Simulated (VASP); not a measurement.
Output of a VASP run:

OSZICAR:
```
       N       E                     dE             d eps       ncg     rms          rms(c)
DAV:   1     0.152936507478E+03    0.15294E+03   -0.87933E+03  2192   0.100E+03
DAV:   2    -0.911865092065E+01   -0.16206E+03   -0.16014E+03  2664   0.299E+02
DAV:   3    -0.210489386039E+02   -0.11930E+02   -0.11805E+02  3104   0.822E+01
DAV:   4    -0.213215583674E+02   -0.27262E+00   -0.27254E+00  2928   0.125E+01
DAV:   5    -0.213332399956E+02   -0.11682E-01   -0.11681E-01  3208   0.196E+00    0.125E+01
DAV:   6    -0.198217881095E+02    0.15115E+01   -0.46225E+01  3024   0.483E+01    0.116E+01
DAV:   7    -0.185294741722E+02    0.12923E+01   -0.30018E+01  3200   0.350E+01    0.503E+00
DAV:   8    -0.182545326783E+02    0.27494E+00   -0.46103E+00  2752   0.154E+01    0.234E+00
DAV:   9    -0.181894328001E+02    0.65100E-01   -0.57470E-01  2808   0.544E+00    0.385E-01
DAV:  10    -0.181911978916E+02   -0.17651E-02   -0.14394E-02  2304   0.988E-01    0.221E-01
DAV:  11    -0.181914855108E+02   -0.28762E-03   -0.17550E-02  3192   0.818E-01    0.185E-01
DAV:  12    -0.181908519082E+02    0.63360E-03   -0.37601E-03  3032   0.401E-01    0.338E-02
DAV:  13    -0.181908692581E+02   -0.17350E-04   -0.54289E-05  2400   0.557E-02    0.223E-02
DAV:  14    -0.181908607567E+02    0.85014E-05   -0.83982E-05  3360   0.558E-02    0.539E-03
DAV:  15    -0.181908598870E+02    0.86979E-06   -0.24365E-06  2280   0.126E-02
   1 F= -.18190860E+02 E0= -.18189314E+02  d E =-.309145E-02
```

### OUTCAR
```
------------------------ aborting loop because EDIFF is reached ----------------------------------------
  FORCE on cell =-STRESS in cart. coord.  units (eV):
  Direction    XX          YY          ZZ          XY          YZ          ZX
  --------------------------------------------------------------------------------------
  Total        0.3160533      0.3160533      0.8801171      0.0000001     -0.0000000      0.0000000
  in kB        7.3239218      7.3239207     20.3950041      0.0000012     -0.0000000      0.0000000
  external PRESSURE =      11.6809489 kB  Pullay stress =       0.0000000 kB
  volume of cell :       69.14
      direct lattice vectors                 reciprocal lattice vectors
     3.549813000  0.000000000  0.000000000     0.281704980  0.162642413  0.000000000
    -1.774906000  3.074228000  0.000000000     0.000000000  0.325284917  0.000000000
     0.000000000  0.000000000  6.335570000     0.000000000  0.000000000  0.157838995
  FREE ENERGIE OF THE ION-ELECTRON SYSTEM (eV)
  ---------------------------------------------------
  free  energy   TOTEN  =       -18.1908598870 eV

  energy  without entropy=      -18.1877684404  energy(sigma->0) =      -18.18931416
```
(Selected blocks of OUTCAR.)

File POSCAR:
```
TiSe2
1
    3.5498130000     0.0000000000     0.0000000000
   -1.7749060000     3.0742280000     0.0000000000
    0.0000000000     0.0000000000     6.3355700000
Ti Se
1 2
Direct
  0.0000000000   0.0000000000   0.0000000000
  0.3333330000   0.6666670000   0.2399300000
  0.6666670000   0.3333330000   0.7600700000
```

Task: Write an INCAR and KPOINTS that could have produced this output.

Result: This is not unique; one that fits is the input of the run itself, PBE GGA, plane waves, VASP's PBE PAW potentials (set 64).

**KPOINTS**
```
K-points
0
gamma
11 11 5
```

### INCAR
```
SYSTEM=TiSe2
PREC=Accurate; ENCUT=300; LREAL=.FALSE.
LASPH=.TRUE.
EDIFF=1E-6; NELM=100; ALGO=Normal
LMAXMIX=4
ISMEAR=0; SIGMA=0.1
GGA=PE
ISIF=2
LWAVE=.FALSE.; LCHARG=.FALSE.
```

POTCAR, in this order: Ti_sv Se (PBE.64 set). Program: vasp_std.

At this cut-off the stress carries a Pulay error, which pulls relaxed volumes low.

The structure comes from a computed database's TiSe2 entry; how it stands against other phases isn't given here. The cell was not relaxed at this level.
